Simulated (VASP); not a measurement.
A convergence study with VASP on CaO (rock salt): a few settings are varied, all else stays as given below, so the limit is that of these other settings.

```
CELL_PARAMETERS angstrom
      0.00000     2.40500     2.40500
      2.40500     0.00000     2.40500
      2.40500     2.40500     0.00000
ATOMIC_POSITIONS crystal
  Ca 0.00000 0.00000 0.00000
  O  0.50000 0.50000 0.50000
```

All values below come from PBEsol GGA, VASP's PBE PAW potentials (set 64) (plane waves; VASP). The last row used: 700 eV cut-off, 17×17×17 Γ-centred mesh, second-order Methfessel-Paxton smearing of 0.40 eV, potentials Ca_sv O.

```json
[
 {"setting": "ISMEAR = -1, SIGMA = 0.01, 5×5×5 mesh", "E (eV/atom)": "-6.7055", "pressure (GPa)": "-2.43", "irreducible k-points": "10"},
 {"setting": "ISMEAR = -1, SIGMA = 0.1, 5×5×5 mesh", "E (eV/atom)": "-6.7055", "pressure (GPa)": "-2.43", "irreducible k-points": "10"},
 {"setting": "ISMEAR = 0, SIGMA = 0.01, 5×5×5 mesh", "E (eV/atom)": "-6.7055", "pressure (GPa)": "-2.43", "irreducible k-points": "10"},
 {"setting": "ISMEAR = 0, SIGMA = 0.2, 5×5×5 mesh", "E (eV/atom)": "-6.7055", "pressure (GPa)": "-2.43", "irreducible k-points": "10"},
 {"setting": "ISMEAR = 1, SIGMA = 0.05, 5×5×5 mesh", "E (eV/atom)": "-6.7054", "pressure (GPa)": "-2.43", "irreducible k-points": "10"},
 {"setting": "ISMEAR = 1, SIGMA = 0.2, 5×5×5 mesh", "E (eV/atom)": "-6.7054", "pressure (GPa)": "-2.43", "irreducible k-points": "10"},
 {"setting": "ISMEAR = 2, SIGMA = 0.05, 5×5×5 mesh", "E (eV/atom)": "-6.7054", "pressure (GPa)": "-2.43", "irreducible k-points": "10"},
 {"setting": "ISMEAR = 2, SIGMA = 0.2, 5×5×5 mesh", "E (eV/atom)": "-6.7054", "pressure (GPa)": "-2.43", "irreducible k-points": "10"},
 {"setting": "ISMEAR = -1, SIGMA = 0.01, 11×11×11 mesh", "E (eV/atom)": "-6.7059", "pressure (GPa)": "-2.44", "irreducible k-points": "56"},
 {"setting": "ISMEAR = -1, SIGMA = 0.2, 11×11×11 mesh", "E (eV/atom)": "-6.7059", "pressure (GPa)": "-2.44", "irreducible k-points": "56"},
 {"setting": "ISMEAR = 0, SIGMA = 0.01, 11×11×11 mesh", "E (eV/atom)": "-6.7059", "pressure (GPa)": "-2.44", "irreducible k-points": "56"},
 {"setting": "ISMEAR = 0, SIGMA = 0.4, 11×11×11 mesh", "E (eV/atom)": "-6.7059", "pressure (GPa)": "-2.44", "irreducible k-points": "56"},
 {"setting": "ISMEAR = 1, SIGMA = 0.05, 11×11×11 mesh", "E (eV/atom)": "-6.7059", "pressure (GPa)": "-2.44", "irreducible k-points": "56"},
 {"setting": "ISMEAR = 1, SIGMA = 0.4, 11×11×11 mesh", "E (eV/atom)": "-6.7063", "pressure (GPa)": "-2.52", "irreducible k-points": "56"},
 {"setting": "ISMEAR = 2, SIGMA = 0.05, 11×11×11 mesh", "E (eV/atom)": "-6.7059", "pressure (GPa)": "-2.44", "irreducible k-points": "56"},
 {"setting": "ISMEAR = 2, SIGMA = 0.4, 11×11×11 mesh", "E (eV/atom)": "-6.7060", "pressure (GPa)": "-2.44", "irreducible k-points": "56"},
 {"setting": "ISMEAR = -1, SIGMA = 0.05, 17×17×17 mesh", "E (eV/atom)": "-6.7059", "pressure (GPa)": "-2.44", "irreducible k-points": "165"},
 {"setting": "ISMEAR = -1, SIGMA = 0.2, 17×17×17 mesh", "E (eV/atom)": "(withheld)", "pressure (GPa)": "-2.44", "irreducible k-points": "165"},
 {"setting": "ISMEAR = 0, SIGMA = 0.1, 17×17×17 mesh", "E (eV/atom)": "-6.7059", "pressure (GPa)": "-2.44", "irreducible k-points": "165"},
 {"setting": "ISMEAR = 0, SIGMA = 0.4, 17×17×17 mesh", "E (eV/atom)": "-6.7059", "pressure (GPa)": "-2.44", "irreducible k-points": "165"},
 {"setting": "ISMEAR = 1, SIGMA = 0.1, 17×17×17 mesh", "E (eV/atom)": "-6.7059", "pressure (GPa)": "-2.44", "irreducible k-points": "165"},
 {"setting": "ISMEAR = 1, SIGMA = 0.4, 17×17×17 mesh", "E (eV/atom)": "-6.7063", "pressure (GPa)": "(withheld)", "irreducible k-points": "165"},
 {"setting": "ISMEAR = 2, SIGMA = 0.1, 17×17×17 mesh", "E (eV/atom)": "-6.7059", "pressure (GPa)": "-2.44", "irreducible k-points": "165"},
 {"setting": "ISMEAR = 2, SIGMA = 0.4, 17×17×17 mesh", "E (eV/atom)": "-6.7060", "pressure (GPa)": "-2.44", "irreducible k-points": "165"}
]
```

Some entries are withheld; supply them.

- ISMEAR = -1, SIGMA = 0.2, 17×17×17 mesh, E (eV/atom): -6.7058
- ISMEAR = 1, SIGMA = 0.4, 17×17×17 mesh, pressure (GPa): -2.51

Left out are rungs that failed or repeat a setting and relaxations that didn't move; long series are thinned to 24 rows.

The compound is CaO in the rock salt structure. The cell was not relaxed at this level.
